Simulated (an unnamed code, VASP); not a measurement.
## Al2SeS (Al2SSe, 1 layer) in two plane-wave programs

Wanted: the spread between two codes on one cell, functional and k mesh. Of the first pair: The structure shown is the start of the unnamed-code relaxation below; VASP solves that cell, so the two are compared at the walk's first step.

Method: plane waves, with VASP 6.6.1 beside it; PBE, in the unnamed code.

**1. Starting point**

The cell holds 4 atoms: 1 Se, 2 Al and 1 S. Its edges and angles: a = 3.689 Å, b = 3.689 Å, c = 21.451 Å, α = 90.0°, β = 90.0°, γ = 120.0°. Vacuum lies along c.

**2. The unnamed code: relaxation, PBE**

The unnamed code runs on its default PAW (the set named soft_2) files.

The two programs are compared at the cell with which this relaxation starts, whose forces are those of its first step.

input.yaml

```yaml
crystal:
  lattice:
    - [3.6894, 0.0, 0.0]
    - [-1.8447, 3.1951141247, 0.0]
    - [0.0, 0.0, 21.4508750197]
  atoms:
    - { symbol: Se, position: [0.3333333333, 0.6666666667, 0.3962542317] }
    - { symbol: Al, position: [0.0, 0.0, 0.4517352277] }
    - { symbol: Al, position: [0.0, 0.0, 0.5645511383] }
    - { symbol: S, position: [0.3333333333, 0.6666666667, 0.6037457683] }
kpoints:
  mp_grid: { grid: [12, 12, 1] }
hamiltonian:
  xc: pbe
scf:
  occupations: { method: fermi_dirac, width: 0.05 }
  convergence: { dr2_threshold: 1.0e-08 }
efield:
  axis: 3
  dipole_correction: true
  ramp_position: 0.97
  ramp_width: 0.04
relax:
  f_tol: 0.01
  cell: { fix: [c, alpha, beta] }
output:
  write_potential: true
  write_density: true
  volumetric_format: npy
```

Started as:

```bash
$ dft run input.yaml --threads 4 --pin off --max-ram 8192MiB --backend cpu --events-out ev --progress --plain --runs-dir out
```

Numbers of over 12 decimals in the logs are rounded to 6 here.

Output:

```text
Warning: relax.cell: scf.convergence.dr2_threshold = 1e-8 eV is looser than the 4e-10 eV advised for a relaxation that steers and ends on the stress (1e-10 eV for each atom of the cell: 4). What an SCF threshold leaves in a stress goes as its square root, and in the free energy as the threshold itself, and one threshold admits the most on a small cell: [figures from the program's tests cut] Set scf.convergence.dr2_threshold to 4e-10 eV or tighter. The threshold is an SCF's pass mark: one that does not reach it within its budget of iterations ends unconverged, or closes short of it on a stop that the run arms, and scf.convergence.dr2_threshold's page says what that costs each kind of run
Engine: dft, x86_64-unknown-linux-gnu
Pseudopotentials: kind: paw
Pseudopotential: Se, paw, valence charge 16, recommended cutoff 420 eV (normal), Se.paw
Pseudopotential: Al, paw, valence charge 3, recommended cutoff 420 eV (normal), Al.paw
Pseudopotential: S, paw, valence charge 6, recommended cutoff 420 eV (normal), S.paw
Functional definition: PBE
  parameter kappa = 0.804
  parameter beta = 0.066725
  exchange = pbe_x(kappa = kappa, mu = beta*pi^2/3)
  correlation = pbe_c(beta = beta)
Crystal: 4 atoms, lattice volume = 252.864 Å³
Basis set: ecut = 420 eV, 4955 PW (Γ), exchange–correlation on 50×50×288 points (8 copies of the dense FFT grid, shifted against one another)
Bands: 18, of which v1, the nominal top of the filled ones, is band 14 counted from 1 (13 counted from 0)
Symmetry: 6 space group operations
Space group: P3m1 (ITA 156), of the structure as read, at distance tolerance 6.3e-5 Å
k-points: 19 of 144 (time reversal used)
Non-local potential: Se, projectors of the file, l = 0: 2, l = 1: 2, l = 2: 3, l = 3: 1
Non-local potential: Al, projectors of the file, l = 0: 2, l = 1: 2, l = 2: 1
Non-local potential: S, projectors of the file, l = 0: 2, l = 1: 2, l = 2: 2
PAW form: soft (Blöchl's): semilocal exchange-correlation on the pseudo side does not see the compensation charge
PAW one-centre angular grid: Se, 590 points (default); XC on 64 Gauss nodes
PAW one-centre angular grid: Al, 110 points (default); XC on 64 Gauss nodes
PAW one-centre angular grid: S, 110 points (default); XC on 64 Gauss nodes
Initial density: superposition of atomic densities (neutral atoms: chi_scale 0, normalization atom), corrected by the library's trained network
Initial wavefunctions: pseudopotential atomic-orbital guess
Functional: x = pbe(κ = 0.804, μ = 0.219515), c = pbe(β = 0.066725)
SCF iter   1: F=—  HF=-7449.075938 eV  |F-HF|=—  |Δ(HF+E_count)|=         —  Δρ=1.49e-3  dr2=1.50e-2  ethr=1.77e-3  p=0.034 e·Å  D=2.42e-2 V/Å  ΔV_dip=-0.52 eV  dr2_dipole=6.71e-6  V_vac-E_F(+/−)=4.63/5.15 eV  ⟨swp⟩=9.2  Hψ=2320  notcnv=0
efield: sawtooth ramp at fractional position 0.9700 (set: `efield.ramp_position`, or a place that a band, a saddle search or an elastic batch's reference lends), width 0.0400; the density the first Hamiltonian is built on has a dipole p = 0.034 e·Å; the dipole correction subtracts the counter field D = 2.42e-2 V/Å, which shifts the + side's vacuum level by -0.52 eV against the − side's; the planar-averaged density in the ramp window peaks in size at 1.2e-5 e/Å³
preconditioner: auto → none  [insulator: Δε(μ)=1.632 eV  Ē_g=9.250 eV  σ=0.050 eV  W_gap=1.00  n_scr=12 (ndim 8)  ℏωp=9.9 eV  f_vac=0.616  D(μ)=0.00/eV (n_scr^D=0)  ε∞_Penn≈2.1]
SCF iter   2: F=—  HF=-7449.076214 eV  |F-HF|=—  |Δ(HF+E_count)|=   2.76e-4  Δρ=8.92e-4  dr2=1.08e-2  ethr=5.35e-5  p=0.036 e·Å  D=2.57e-2 V/Å  ΔV_dip=-0.55 eV  dr2_dipole=1.16e-6  V_vac-E_F(+/−)=4.49/5.04 eV  ⟨swp⟩=2.9  Hψ=714  notcnv=0
SCF iter   3: F=—  HF=-7449.074308 eV  |F-HF|=—  |Δ(HF+E_count)|=   1.91e-3  Δρ=4.19e-4  dr2=8.52e-4  ethr=3.86e-5  p=0.036 e·Å  D=2.59e-2 V/Å  ΔV_dip=-0.56 eV  dr2_dipole=8.87e-5  V_vac-E_F(+/−)=4.58/5.14 eV  ⟨swp⟩=2.1  Hψ=517  notcnv=0
SCF iter   4: F=—  HF=-7449.074786 eV  |F-HF|=—  |Δ(HF+E_count)|=   4.78e-4  Δρ=2.50e-4  dr2=7.16e-4  ethr=3.04e-6  p=0.029 e·Å  D=2.10e-2 V/Å  ΔV_dip=-0.45 eV  dr2_dipole=2.16e-4  V_vac-E_F(+/−)=4.62/5.07 eV  ⟨swp⟩=2.0  Hψ=443  notcnv=0
SCF iter   5: F=—  HF=-7449.074813 eV  |F-HF|=—  |Δ(HF+E_count)|=   2.71e-5  Δρ=1.30e-4  dr2=4.19e-5  ethr=2.56e-6  p=0.033 e·Å  D=2.39e-2 V/Å  ΔV_dip=-0.51 eV  dr2_dipole=7.73e-6  V_vac-E_F(+/−)=4.59/5.10 eV  ⟨swp⟩=1.9  Hψ=400  notcnv=0
SCF iter   6: F=—  HF=-7449.074915 eV  |F-HF|=—  |Δ(HF+E_count)|=   1.03e-4  Δρ=3.47e-5  dr2=2.80e-6  ethr=1.50e-7  p=0.032 e·Å  D=2.30e-2 V/Å  ΔV_dip=-0.49 eV  dr2_dipole=2.80e-7  V_vac-E_F(+/−)=4.60/5.09 eV  ⟨swp⟩=2.2  Hψ=493  notcnv=0
[...]
SCF 3 converged in 7 iterations: F = -7449.297935 eV  dr2 = 7.37e-9
relax step   3: F+E_penalty+E_count = -7449.29793543 eV  Δ(F+E_penalty+E_count) = -5.357e-3 eV  max|allowed force component| = 4.322e-2 eV/Å  Δτ_max = 0.0305 Å  P = +0.053 GPa  Ω = 250.853 Å³  energy of the carried Pulay correction = +1.069e-4 eV  fix = [c, alpha, beta]  reactions: c +0.061 GPa  (7 SCF iters, accepted)
[...]
relax step   4: F+E_penalty+E_count = -7449.29808887 eV  Δ(F+E_penalty+E_count) = -1.534e-4 eV  max|allowed force component| = 6.547e-3 eV/Å  Δτ_max = 0.0030 Å  P = +0.010 GPa  Ω = 251.261 Å³  energy of the carried Pulay correction = +8.519e-5 eV  fix = [c, alpha, beta]  reactions: c +0.012 GPa  (6 SCF iters, accepted)
[...]
relax step   5: F+E_penalty+E_count = -7449.29800829 eV  Δ(F+E_penalty+E_count) = +8.058e-5 eV  max|allowed force component| = 6.582e-3 eV/Å  Δτ_max = 0.0000 Å  P = +0.010 GPa  Ω = 251.261 Å³  fix = [c, alpha, beta]  reactions: c +0.012 GPa  stress off target by 8.12e-3 GPa on what of the cell is left free  SCF on the basis re-selected at this cell (its energy is not comparable with the rows above)  (4 SCF iters)
basis re-selected at this cell: Δ(F+E_penalty+E_count) = +8.058e-5 eV, ΔP = -0.001 GPa vs the last step (what re-selecting the basis moved, of the pressure what is left beyond the Pulay correction that the steps carried, after the strain that the cell walked since its last selection, with what the two solves' SCF thresholds leave and, on support functions, any second-order correction that the steps lacked; it is no m [...]
SCF converged after 4 iterations
Free energy (F): -7449.298008 eV
Harris-Foulkes:  -7449.298008 eV  (|F-HF|=1.93e-9)
Internal energy: -7449.298008 eV  (E = F + TS)
E sigma→0 (E₀):  -7449.298008 eV
Fermi energy:    -0.967471 eV
Dipole field:    D = -0.003375 V/Å  (p = -0.004686 e·Å, saw-weighted, corrected)
Work function:   Φ+ = 4.9778 eV   Φ− = 4.9054 eV
Levels:          The Fermi level and band energies are counted from a zero that moves with the ramp; work functions are not
--- Per-component energies (eV) ---
  E_band       = -609.802948
  E_kinetic    = 270.106286
  E_local      = -12868.138704  (includes V_loc(G=0)·N_el)
  E_nonlocal   = -546.987570
  E_hartree    = 6285.237458
  E_xc         = -280.124830
  E_vxc        = -242.543600  (∫ρ·V_xc dr)
  E_paw        = -3445.961280  (= ΣΔE_a)
  E_vpaw       = 207.344020  (= ΣTr[D̂ρ^β])
  E_aug_tail   = -0.000591  (compensation charges beyond the density's cutoff)
  E_efield     = 0.000008  (sawtooth field / dipole correction)
  E_vefield    = -0.055351  (∫n·V_field dr)
  E_ewald      = 3136.571215
  E_smearing   = -0.000000  (= −TS)
  E_closure    = -0.000000  (closes the sum)
  Σ components = -7449.298008   (vs F -7449.298008, Δ=0.00e0)
--- Forces (eV/Å), atoms counted from 1 ---
  atom   1  Se     0.00000000    -0.00000000    -0.00658658
  atom   2  Al     0.00000000     0.00000000     0.00169827
  atom   3  Al     0.00000000     0.00000000     0.00583133
  atom   4  S      0.00000000    -0.00000000    -0.00096116
  max |Σ_I F_I| component: 1.81e-5 eV/Å
--- Stress (GPa, compression-positive) ---
        0.008120      -0.000000       0.000000
       -0.000000       0.008120      -0.000000
        0.000000      -0.000000       0.012435
  P = ⅓ Tr σ = 0.0096 GPa (0.096 kbar)
--- Band table (eV; the first three rows and the last of 19) ---
  k-point 0: bands = [... 10 lower, -3.5775, -2.3815, -2.3815, -2.2263, 0.9606, 1.9078, 3.2318, 3.2318]
  k-point 1: bands = [... 10 lower, -3.6569, -2.9170, -2.4884, -2.1355, 1.3324, 2.2940, 2.9134, 3.3749]
  k-point 2: bands = [... 10 lower, -3.8957, -3.8584, -2.7534, -2.0543, 1.7397, 2.0880, 3.2761, 3.4643]
  k-point 18: bands = [... 10 lower, -5.6602, -4.2393, -3.5444, -2.8427, 0.1074, 2.3468, 2.4563, 3.3670]
--- Relaxed structure (4 steps of the walk, 4 accepted, 1 SCFs on fresh bases) ---
  F+E_penalty+E_count = -7449.29800829 eV   max|allowed force component| = 6.582e-3 eV/Å   (the final SCF, on the basis selected at the relaxed cell)
  cell:  # Å, volume = 251.2606 Å³
    - [3.677684, 0, 0]
    - [-1.838842, 3.184968, 0]
    - [0, 0, 21.4508750197]
  atoms:
    - { symbol: Se, position: [0.333333, 0.666667, 0.389504] }
    - { symbol: Al, position: [-4.374602749550987e-18, -3.700743415524894e-17, 0.445866] }
    - { symbol: Al, position: [1.5697772359614913e-18, -3.700743415524894e-17, 0.566657] }
    - { symbol: S, position: [0.333333, 0.666667, 0.614259] }
```

Elapsed: 8.6 s, on 4 threads of Intel Xeon Platinum 8488C (Sapphire Rapids), shared host; peak memory 0.6 GiB.

The column dr2 measures how far the density is from self-consistency, as an energy; F and HF (Harris–Foulkes) agree once it is small.

**3. VASP: single point, PBE, start cell, pair 1**

The same cell, functional, mesh and smearing now go to VASP, with its own data sets.

Lines of VASP's logs that name or quote its potential files are left out.

INCAR

```
SYSTEM = Al2SeS
PREC = Accurate
ENCUT = 400
EDIFF = 1E-06
NELM = 120
ISMEAR = -1
SIGMA = 0.05
LREAL = .FALSE.
ALGO = Normal
GGA = PE
NBANDS = 15
LORBIT = 11
LWAVE = .FALSE.
LCHARG = .FALSE.
ISIF = 2
LDIPOL = .TRUE.
IDIPOL = 3
DIPOL = 0.5 0.5 0.504
LVHAR = .TRUE.
LASPH = .TRUE.
GGA_COMPAT = .FALSE.
EFERMI = MIDGAP
NELMDL = -8
```

POSCAR

```
Al2SeS
1.0
    3.6894000000      0.0000000000      0.0000000000
   -1.8447000000      3.1951140000      0.0000000000
    0.0000000000      0.0000000000     21.4508750000
Se Al S
1 2 1
Direct
    0.3333333333      0.6666666667      0.3962542321
    1.0000000000      0.0000000000      0.4517352322
    1.0000000000      0.0000000000      0.5645511430
    0.3333333333      0.6666666667      0.6037457679
```

KPOINTS

```
Automatic mesh
0
Gamma
12 12 1
0 0 0
```

PAW data sets: Se, Al and S (PBE family, release 64).

Started as:

```bash
$ mpirun -np 1 vasp_std
```

Output:

```text
[banner, memory and clock lines left out]
running    1 mpi-ranks, on    1 nodes
 distrk:  each k-point on    1 cores,    1 groups
 distr:  one band on    1 cores,    1 groups

 POSCAR found type information on POSCAR SeAlS
 POSCAR found :  3 types and       4 ions
 LDA part: xc-table for (Slater+PW92), standard interpolation
 POSCAR, INCAR and KPOINTS ok, starting setup
 FFT: planning ... GRIDC
 FFT: planning ... GRID_SOFT
 FFT: planning ... GRID
 WAVECAR not read
 entering main loop
       N       E                     dE             d eps       ncg     rms          rms(c)
DAV:   1     0.100066409850E+03    0.10007E+03   -0.50446E+03   570   0.693E+02
DAV:   2    -0.542849266632E+01   -0.10549E+03   -0.99509E+02   858   0.144E+02
DAV:   3    -0.181935217392E+02   -0.12765E+02   -0.12650E+02   780   0.568E+01
DAV:   4    -0.185407025166E+02   -0.34718E+00   -0.34686E+00   773   0.117E+01
DAV:   5    -0.185508471711E+02   -0.10145E-01   -0.10144E-01   850   0.197E+00
DAV:   6    -0.185511752605E+02   -0.32809E-03   -0.32809E-03   828   0.338E-01
DAV:   7    -0.185511887405E+02   -0.13480E-04   -0.13480E-04   884   0.576E-02
DAV:   8    -0.185511890274E+02   -0.28685E-06   -0.28688E-06   669   0.682E-03    0.740E+00
DAV:   9    -0.181440545250E+02    0.40713E+00   -0.58225E-01   773   0.357E+00    0.474E+00
DAV:  10    -0.180464495980E+02    0.97605E-01   -0.50141E-01   801   0.351E+00    0.134E+00
DAV:  11    -0.180429575342E+02    0.34921E-02   -0.45347E-02   801   0.125E+00    0.370E-01
DAV:  12    -0.180419359246E+02    0.10216E-02   -0.60123E-03   759   0.455E-01    0.160E-01
DAV:  13    -0.180418950805E+02    0.40844E-04   -0.10768E-03   759   0.177E-01    0.820E-02
DAV:  14    -0.180418023807E+02    0.92700E-04   -0.26494E-04   808   0.916E-02    0.518E-02
DAV:  15    -0.180418731224E+02   -0.70742E-04   -0.40163E-05   647   0.342E-02    0.349E-02
DAV:  16    -0.180421064411E+02   -0.23332E-03   -0.16393E-04   668   0.530E-02    0.135E-02
DAV:  17    -0.180421682962E+02   -0.61855E-04   -0.59515E-06   794   0.159E-02    0.114E-02
DAV:  18    -0.180423006469E+02   -0.13235E-03   -0.14362E-05   752   0.169E-02    0.130E-02
DAV:  19    -0.180423279712E+02   -0.27324E-04   -0.27901E-06   808   0.858E-03    0.537E-03
DAV:  20    -0.180423548170E+02   -0.26846E-04   -0.18510E-06   621   0.557E-03    0.268E-03
DAV:  21    -0.180423636384E+02   -0.88214E-05   -0.36096E-07   628   0.269E-03    0.227E-03
DAV:  22    -0.180423692165E+02   -0.55781E-05   -0.39382E-07   607   0.220E-03    0.108E-03
DAV:  23    -0.180423701099E+02   -0.89337E-06   -0.14078E-07   614   0.110E-03
   1 F= -.18042370E+02 E0= -.18042370E+02  d E =-.204872E-07
```

(Continued in part 2 of 2.)

[Lines on the potential files, build, host, timing and source positions are cut from VASP's logs without a mark.]

[Logs are printed without paths, hosts, clocks, repeated set-up lines and the standing remarks that a program may print on its own settings, such as how far it seeks lower states.]

[Hosts, paths, dates, database ids (printed as entryN), source tags and the programs' standing remarks are cut or masked in the printed files.]

[VASP runs that did not converge can be left out without a line of their own.]
